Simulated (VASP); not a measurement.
VASP runs on Ge (diamond) share one base input (PBE GGA, plane waves, VASP's PBE PAW potentials (set 64)) and change the settings named in each case.

INCAR:
```
# general
SYSTEM =Ge
PREC   =Accurate
ENCUT  =400
LREAL  =.FALSE.
LASPH  =.TRUE.

# electronic loop
EDIFF  =1E-6
NELM   =100
ALGO   =Normal
LMAXMIX=4

# smearing
ISMEAR =0
SIGMA  =0.05

# functional
GGA    =PE

# ions
ISIF   =2

# output
LWAVE  =.FALSE.
LCHARG =.FALSE.
```

**KPOINTS**
```
kpoints
0
G
  7 7 7
```

File POSCAR:
```
Ge
2.796410
  0.0000000000   0.9931229684   1.0000000000
  0.9936436359   0.0000000000   1.0000000000
  0.9936436359   0.9931229684   0.0000000000
Ge
2
Direct
  0.0000000000   0.0000000000   0.0000000000
  0.2455660000   0.2544340000   0.2544340000
```

POTCAR, in this order: Ge_d (PBE.64 set). Program: vasp_std.

```tsv
change	pressure (GPa)	electronic steps
base run	7.13	11
AMIX = 0.6, BMIX = 3.0, IMIX = 1	7.24	30
AMIX = 0.6, BMIX = 0.0001, IMIX = 1	7.23	13
AMIX = 1.0, BMIX = 0.0001, IMIX = 1	7.65	23
AMIX = 0.05, BMIX = 3.0, IMIX = 4	7.25	14
AMIX = 0.1, BMIX = 1.0, IMIX = 1	9.48	34
```

Left out are runs that ran out of time, are held back, or changed the cell or the kind of run, fixed moments of cells without a moment, rows past the twelfth, gaps on odd meshes, pressures of charged cells and columns that move by less than the noise.

Charge mixing changes the path to self-consistency, not the converged ground state. The spread in pressure is therefore a leftover error of densities not fully converged when the energy criterion (EDIFF) stopped the runs, largest at AMIX = 0.1, BMIX = 1.0, and no property of Ge.

The compound is Ge in the diamond structure. The cell was not relaxed at this level, it is distorted from the ideal structure.
